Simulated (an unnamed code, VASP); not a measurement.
# K2MgAl18Si28O85 (glassy 72SiO2-23Al2O3-3MgO-3K2O (mol %)): VASP beside the unnamed code, part 2 of 2

Wanted: the spread between two codes on one cell, functional and k mesh. Of the first pair: The structure shown is the start of the unnamed-code relaxation below; VASP solves that cell, so the two are compared at the walk's first step.

VASP 6.6.1 and the unnamed code.

So far. Step 3 (VASP: single point, PBE, start cell, pair 1): The run ends at a pressure of 1.81 GPa, with forces up to 0.51 eV/Å.

## 5. The unnamed code: relaxation, PBE

This run makes the geometry at which the two programs are then compared.

The structure compared here is the end of the unnamed-code relaxation.

This is the run of step 2 again, met here at its other cell.

## 6. VASP: single point, PBE, relaxed atoms in a fixed cell, pair 2

The same cell, functional, mesh and smearing now go to VASP, with its own data sets.

INCAR

```
SYSTEM = K2MgAl18Si28O85
PREC = Accurate
ENCUT = 600
EDIFF = 1E-06
NELM = 120
ISMEAR = 0
SIGMA = 0.025
LREAL = Auto
ALGO = Normal
GGA = PE
NBANDS = 441
LORBIT = 11
LWAVE = .FALSE.
LCHARG = .FALSE.
ISIF = 2
LASPH = .TRUE.
GGA_COMPAT = .FALSE.
EFERMI = MIDGAP
```

POSCAR

```
K2MgAl18Si28O85
1.0
   11.9888600000     -0.0773000000      0.1503900000
   -0.0765300000     11.9431000000     -0.1024600000
    0.1488900000     -0.1024600000     12.2164000000
Si Al Mg K O
28 18 1 2 85
Direct
    0.4662500000      0.3736800000      0.7493600000
    0.9022100000      0.3471900000      0.6671600000
    0.6079500000      0.1615500000      0.1843800000
    0.3353100000      0.4540100000      0.5392800000
    0.3515200000      0.9377900000      0.9150100000
    0.0377300000      0.7680400000      0.6716600000
    0.8381300000      0.6198200000      0.9196700000
    0.4512800000      0.9434600000      0.5687600000
    0.6107700000      0.8116700000      0.0675800000
    0.7041900000      0.1954400000      0.9467200000
    0.8461900000      0.8986800000      0.4122100000
    0.3760900000      0.4406400000      0.9737700000
    0.9540800000      0.1124900000      0.9609700000
    0.0865300000      0.6439600000      0.3021100000
    0.7877800000      0.5062300000      0.1410800000
    0.0231600000      0.2961500000      0.3117100000
    0.4370400000      0.9638400000      0.1572300000
    0.2012500000      0.9408500000      0.5793600000
    0.2182700000      0.7520100000      0.0133000000
    0.2744000000      0.2730900000      0.3572500000
    0.4667900000      0.6009900000      0.3629700000
    0.9340300000      0.9713800000      0.7823000000
    0.0783700000      0.5497600000      0.9045300000
    0.6291300000      0.3022800000      0.3925900000
    0.0368500000      0.9189700000      0.1059000000
    0.5616500000      0.1790500000      0.6025200000
    0.5939700000      0.7745300000      0.6989500000
    0.7044600000      0.4201900000      0.8065900000
    0.7117100000      0.5599700000      0.3771500000
    0.2094400000      0.4292800000      0.1757000000
[... 98 atom lines left out ...]
    0.6392200000      0.4356000000      0.3961400000
    0.1328000000      0.4709800000      0.8028200000
    0.4911100000      0.7187100000      0.7660000000
    0.6530200000      0.1064400000      0.8626000000
    0.1644800000      0.0485500000      0.6527000000
    0.6744000000      0.6817000000      0.6431700000
```

KPOINTS

```
Automatic mesh
0
Gamma
1 1 1
0 0 0
```

Potentials, in the order of the species: Si, Al, Mg, K_sv and O (PBE family, release 64).

Started as:

```bash
> export OMP_NUM_THREADS=4
> mpirun -np 1 vasp_gam
```

The program printed:

```text
[... set-up lines as in an earlier step ...]
 entering main loop
       N       E                     dE             d eps       ncg     rms          rms(c)
DAV:   1     0.681436762861E+04    0.68144E+04   -0.44155E+05   890   0.173E+03
DAV:   2    -0.526132127184E+03   -0.73405E+04   -0.71045E+04  1091   0.396E+02
DAV:   3    -0.114410317644E+04   -0.61797E+03   -0.61374E+03  1044   0.122E+02
DAV:   4    -0.115929661827E+04   -0.15193E+02   -0.15123E+02  1068   0.206E+01
[...]
DAV:  18    -0.101530212484E+04    0.69914E-05   -0.11014E-04  1052   0.250E-02    0.110E-02
DAV:  19    -0.101530212519E+04   -0.35162E-06   -0.18291E-05  1044   0.981E-03    0.752E-03
DAV:  20    -0.101530212511E+04    0.76987E-07   -0.52257E-06   988   0.684E-03
   1 F= -.10153021E+04 E0= -.10153021E+04  d E =0.000000E+00
```

From OUTCAR (step 6):

```text
  Total       13.4427835      3.7810287      3.6701575     -0.3200094     -0.1080820     -0.1463113
  in kB       12.3161963      3.4641555      3.3625759     -0.2931907     -0.0990240     -0.1340495
  external PRESSURE =       6.3809759 kB  Pullay stress =       0.0000000 kB

  FREE ENERGIE OF THE ION-ELECTRON SYSTEM (eV)
  ---------------------------------------------------
  free  energy   TOTEN  =     -1015.3021251116 eV

  energy  without entropy=    -1015.3021251116  energy(sigma->0) =    -1015.30212511

[... 1 part as in an earlier step ...]

[... 2 further parts left out ...]
[key lines of the parts left out:]
E-fermi :   3.8671
```

The run ends at a pressure of 0.64 GPa, with forces up to 0.080 eV/Å.

## 7. Differences

What differs besides the data sets and the points named for the pairs above, as far as they apply: the data sets hold 704 valence electrons in the unnamed code (on its default PAW (the set named soft_2) files) and 696 in VASP; the cutoff is 420 eV in the unnamed code and 600 eV in VASP (PREC = Accurate, projectors in real space). Total energies have different zeros and are not compared.

Compared:

| quantity | unnamed code | VASP | difference |
| --- | --- | --- | --- |
| pressure (GPa) | 0.80 | 0.64 | +0.16 |
| gap on the k mesh (eV) | 4.154 | 4.139 | +0.015 |

Forces on 8 of the 134 atoms, those with the largest forces and the largest differences (eV/Å; atoms numbered as in POSCAR):

| atom | unnamed code x, y, z | VASP x, y, z |
| --- | --- | --- |
| Si2 | 0.031, 0.003, -0.010 | 0.023, 0.034, -0.051 |
| Si3 | 0.000, 0.002, 0.003 | -0.070, 0.013, -0.011 |
| Si11 | 0.004, -0.001, 0.008 | -0.017, 0.048, 0.047 |
| Si27 | 0.012, -0.013, -0.002 | -0.015, -0.026, -0.063 |
| O101 | -0.008, -0.008, -0.004 | 0.054, -0.024, 0.024 |
| O105 | -0.001, 0.009, 0.018 | 0.034, 0.009, 0.068 |
| O121 | 0.001, 0.008, 0.001 | 0.079, 0.010, -0.013 |
| O133 | 0.006, -0.006, 0.016 | -0.004, 0.017, 0.066 |

The forces differ by 23 meV/Å r.m.s., which is 94.4 % of the r.m.s. force of 0.024 eV/Å (both taken over all components). A gap on the mesh is an upper bound, since the band edges may lie between its points.

## 8. Outcome

```
r.m.s. force difference (single point, PBE, start cell, pair 1)                    : 24 meV/Å
r.m.s. force difference (single point, PBE, relaxed atoms in a fixed cell, pair 2) : 23 meV/Å
```

In words: The r.m.s. force difference is 24 meV/Å (single point, PBE, start cell, pair 1), beyond the 12 meV/Å picked in this series as the mark of a large difference. The data sets hold unlike numbers of valence electrons (704 in the unnamed code and 696 in VASP), so part of the differences may come from the potentials. What causes the difference of the single point, PBE, start cell, pair 1 pair stays open here. What causes the difference of the single point, PBE, relaxed atoms in a fixed cell, pair 2 pair stays open here. How closely two codes agree says nothing of how well the functional describes the real material.

[Lines on the potential files, build, host, timing and source positions are cut from VASP's logs without a mark.]

[Logs are printed without paths, hosts, clocks, repeated set-up lines and the standing remarks that a program may print on its own settings, such as how far it seeks lower states.]

[Hosts, paths, dates, database ids (printed as entryN), source tags and the programs' standing remarks are cut or masked in the printed files.]

[VASP runs that did not converge can be left out without a line of their own.]
